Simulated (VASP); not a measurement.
A convergence study with VASP on PbSe (rock salt): one setting is varied, all else stays as given below, so the limit is that of these other settings.

```yaml
crystal:
  lattice:
    - [0.00000, 3.06000, 3.06000]
    - [3.06000, 0.00000, 3.06000]
    - [3.06000, 3.06000, 0.00000]
  atoms:
    - { symbol: Pb, position: [0.00000, 0.00000, 0.00000] }
    - { symbol: Se, position: [0.50000, 0.50000, 0.50000] }
```

All values below come from LDA (Ceperley-Alder, Perdew-Zunger), VASP's LDA PAW potentials (set 64) (plane waves; VASP). The tightest run used: 550 eV cut-off, 12×12×12 Monkhorst-Pack mesh, Gaussian smearing of 0.050 eV, potentials Pb_d Se.

```json
[
 {"setting": "1×1×1 mesh", "E (eV/atom)": "-2.2309", "pressure (GPa)": "19.58", "irreducible k-points": "1"},
 {"setting": "2×2×2 mesh", "E (eV/atom)": "-5.0213", "pressure (GPa)": "-4.62", "irreducible k-points": "2"},
 {"setting": "3×3×3 mesh", "E (eV/atom)": "-4.7858", "pressure (GPa)": "-2.96", "irreducible k-points": "4"},
 {"setting": "4×4×4 mesh", "E (eV/atom)": "-4.7317", "pressure (GPa)": "-2.05", "irreducible k-points": "10"},
 {"setting": "5×5×5 mesh", "E (eV/atom)": "-4.7298", "pressure (GPa)": "-2.15", "irreducible k-points": "10"}
]
```

Problem. These are the cheaper rows. Estimate the results at 12×12×12 mesh, and how far the last row shown lies from them.

Solution. 
| quantity | tightest run | last row shown is off by |
|---|---|---|
| E (eV/atom) | -4.7222 | -0.0076 |
| pressure (GPa) | -1.95 | -0.21 |

The compound is PbSe in the rock salt structure. The cell was not relaxed at this level.
